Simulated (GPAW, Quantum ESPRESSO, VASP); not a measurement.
## One structure in several programs: Al₃Y (Pm-3m, 4 atoms in the cell)

Self-consistent single point.

```
Al3Y
1.0
    4.20441     0.00000     0.00000
    0.00000     4.20441     0.00000
    0.00000     0.00000     4.20441
Y Al
1 3
Direct
  0.00000   0.00000   0.00000
  0.00000   0.50000   0.50000
  0.50000   0.00000   0.50000
  0.50000   0.50000   0.00000
```

All programs got the same cell, k-point mesh and kind of occupations (in VASP's words: KPOINTS grid = 6 6 6; KPOINTS shift = 0 0 0; ISMEAR = -1; SIGMA = 0.1 eV); potentials, basis and cutoffs are each program's usual ones.

```
code                                                                      model  pressure (GPa)  cutoff
----------------  -------------------------------------------------------------  --------------  ------
VASP                               LDA (PZ), VASP's LDA PAW potentials (set 64)           -1.15  300 eV
GPAW              LDA (Perdew-Wang 92), GPAW PAW datasets LDA (gpaw-data 1.0.1)           -1.06  550 eV
Quantum ESPRESSO                 LDA (PZ), PSlibrary PAW (LDA) pseudopotentials           -1.09   45 Ry
```

The spread over the programs that give each value: pressure within 0.1 GPa.

The starting cell comes from a database of computed structures (which also holds hypothetical and non-ambient phases and stackings), without a prior relaxation at this level. Its lattice was rescaled by a random factor within 2.5 % of one.

### Question
Why do the programs differ, and what cannot be compared?

### Answer
Differences of this kind can come from the potentials, where these differ, and from what each basis and cutoff leave unconverged. The zero of total energies and Fermi levels follows the potentials and each program's conventions, so they are not compared here.

VASP's run is marked for a possible Pulay error in its stress at this cutoff; no cutoff test was made.

Left out of this page: unnamed code, ABINIT, CP2K, Elk, FLEUR and SIESTA (not drawn, or without a comparable value).
